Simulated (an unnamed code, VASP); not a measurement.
# One calculation of CuF2, two programs

```
Cu F
1.0
     5.18789    0.00000    0.00000
     0.00000    3.18028    0.00000
    -0.00255    0.00000    3.65801
Cu F
2 4
Direct
  0.00000 0.00000 0.00000
  0.50000 0.50000 0.00000
  0.68790 0.00000 0.28890
  0.18790 0.50000 0.28890
  0.31210 0.00000 0.71110
  0.81210 0.50000 0.71110
```

The cell comes from a database or a generator and needn't be the stable form of this composition.

Alike in both runs: task single point; functional LDA; k mesh 4 × 6 × 5; occupations gaussian, width 0.05 eV; collinear spin, antiferromagnetic start; Hubbard terms Cu d U = 7 eV.

|  | VASP | unnamed code |
| --- | --- | --- |
| version | VASP 6.6.1 | unnamed code |
| potentials or method | VASP PAW LDA potentials, release 64 (Cu, F) | unnamed-code PAW |
| plane-wave cutoff (eV) | 520 | 420 |
| valence electrons in the cell | 50 | 66 |

```csv
,VASP,unnamed code,unnamed code less VASP
gap on the k mesh at the Fermi level (eV),2.40,1.95,-0.442
least direct gap on the mesh (eV),2.62,2.18,-0.437
pressure (GPa),-8.5,-4.7,+3.82
largest component of the traceless stress (GPa),6.85,6.89,+0.040
rms of the force components (eV/Å),1.038,0.898,-0.1399
net moment per atom (μB),0.00,0.00,0.000
size of the moment on the site where the two differ most (μB),0.82,0.76,-0.061
```

Site moments also hang on the region over which each program counts them. The programs project onto different local orbitals, so the same U acts differently. Atom by atom the forces differ by 0.142 eV/Å (rms over components). The two sets of potentials don't hold the same shells in valence.

Caveats: forces of over 1 eV/Å show positions far from the minimum, so gaps and moduli don't describe the material at rest; an odd mesh through Γ misses points on the zone boundary, where band edges often lie (VASP); the magnetic or orbital state may not be the lowest (unnamed code); odd divisions of the mesh miss points on the zone boundary, where band edges often lie, so the gap on the mesh can be too wide (unnamed code); the pressure holds a Pulay correction of +1.2 GPa for the finite cutoff (unnamed code); the PAW data sets come from PBE, with cores solved anew for the run's functional, which leaves a small shift of forces and pressure (unnamed code). The state reached can hang on the start; a lower one may exist.

How long it took:

- unnamed code: 36 s of wall time on 2 threads of an Arm Neoverse V2, started by `dft run input.yaml --threads 2 --pin off --max-ram 5632MiB --backend cpu --events-out ev --progress --plain --runs-dir out`.

Each time is that of a single run on a shared host, so it is rough. A run may also have computed things that aren't shown. The unnamed code was a development build. These times show the scale of the cost.
